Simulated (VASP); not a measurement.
OSZICAR of a VASP run on YN (space group Fm-3m):

File OSZICAR:
```
       N       E                     dE             d eps       ncg     rms          rms(c)
DAV:   1     0.449860323911E+02    0.44986E+02   -0.74538E+03   848   0.110E+03
DAV:   2    -0.198703257098E+02   -0.64856E+02   -0.59458E+02  1140   0.225E+02
DAV:   3    -0.224044013240E+02   -0.25341E+01   -0.25176E+01  1096   0.397E+01
DAV:   4    -0.224800685096E+02   -0.75667E-01   -0.75642E-01  1032   0.641E+00
DAV:   5    -0.224823159920E+02   -0.22475E-02   -0.22474E-02  1092   0.878E-01    0.327E+01
DAV:   6    -0.193498707141E+02    0.31324E+01   -0.16067E+01   956   0.284E+01    0.333E+01
DAV:   7    -0.191642956299E+02    0.18558E+00   -0.11699E+00  1032   0.820E+00    0.239E+01
DAV:   8    -0.191395594656E+02    0.24736E-01   -0.25884E-01  1056   0.460E+00    0.717E+00
DAV:   9    -0.191305057676E+02    0.90537E-02   -0.35015E-02   972   0.161E+00    0.850E-01
DAV:  10    -0.191306173221E+02   -0.11155E-03   -0.71315E-04  1056   0.262E-01    0.631E-01
DAV:  11    -0.191307233909E+02   -0.10607E-03   -0.51018E-04   904   0.247E-01    0.762E-02
DAV:  12    -0.191307208997E+02    0.24912E-05   -0.35707E-05  1004   0.524E-02    0.637E-02
DAV:  13    -0.191307205555E+02    0.34415E-06   -0.41116E-06  1052   0.155E-02
   1 F= -.19130721E+02 E0= -.19130720E+02  d E =-.663964E-06
```

Q: Which electronic solver shows in the log?

A: It is blocked Davidson (ALGO = Normal, or the opening steps of other solvers). The INCAR had ALGO = Normal.

Q: Can the final energy be trusted as converged?

A: Self-consistency was reached. It stopped with EDIFF = 1E-6, NELM = 100 (PBEsol GGA, plane waves, VASP's PBE PAW potentials (set 64)).

The structure is a typed YN crystal (Fm-3m). The cell was not relaxed at this level.
